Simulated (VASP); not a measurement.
Computed with r2SCAN meta-GGA, VASP's PBE PAW potentials (set 64) (plane waves; VASP).

Input for VASP

**KPOINTS**
```
Automatic mesh
0
Gamma
10 10 10
0 0 0
```

File POSCAR:
```
HgS
1
    0.0000000000     2.9686527444     2.9686527444
    2.9686527444     0.0000000000     2.9686527444
    2.9686527444     2.9686527444    -0.0000000000
Hg S
1 1
Direct
  0.0000000000   0.0000000000   0.0000000000
  0.2500000000   0.2500000000   0.2500000000
```

INCAR:
```
ISIF = 3
ENCUT = 520
METAGGA = R2SCAN
EDIFF = 1E-6
LASPH = .TRUE.   # aspherical one-centre terms
ALGO = Normal   # blocked Davidson
LREAL = .FALSE.   # projection in real space or not
PREC = Accurate
LMIXTAU = .TRUE.
NSW = 60   # most ionic steps
SYSTEM = HgS
LCHARG = .FALSE.
LWAVE = .FALSE.
NELM = 100
IBRION = 2   # conjugate gradients
SIGMA = 0.1
LMAXMIX = 6   # l cut-off of mixed one-centre charges
ISMEAR = 1
EDIFFG = -0.01   # ionic stop
```

POTCAR, in this order: Hg S (PBE.64 set). Program: vasp_std.

Unless said otherwise, spin-orbit coupling is left out, though it shifts the bands of the heavy elements here.

Q: What does the run give for the energy per atom (σ→0), band gap (on the k-mesh)?

A: 
```yaml
energy per atom (σ→0): -28.871 eV/atom
band gap (on the k-mesh): none (metal, semimetal or under 0.01 eV)
```

### OSZICAR
```
...
DAV:  13    -0.577390336666E+02    0.23380E-02   -0.84271E-04  1222   0.313E-01    0.735E-02
DAV:  14    -0.577398369034E+02   -0.80324E-03   -0.33008E-05  1367   0.542E-02    0.639E-02
DAV:  15    -0.577397130062E+02    0.12390E-03   -0.76782E-07  1059   0.861E-03    0.678E-02
DAV:  16    -0.577420219016E+02   -0.23089E-02   -0.84122E-04  1222   0.283E-01    0.283E-02
DAV:  17    -0.577420328360E+02   -0.10934E-04   -0.45783E-05  1402   0.578E-02    0.307E-02
DAV:  18    -0.577420364269E+02   -0.35909E-05   -0.28065E-06  1237   0.193E-02    0.240E-02
DAV:  19    -0.577420362573E+02    0.16959E-06   -0.22439E-07   716   0.384E-03
   1 F= -.57742036E+02 E0= -.57742102E+02  d E =-.577420E+02
```

The compound is HgS in the zinc blende structure, metacinnabar; cinnabar is the stable form. It was relaxed first. The start is the result of an earlier pass.
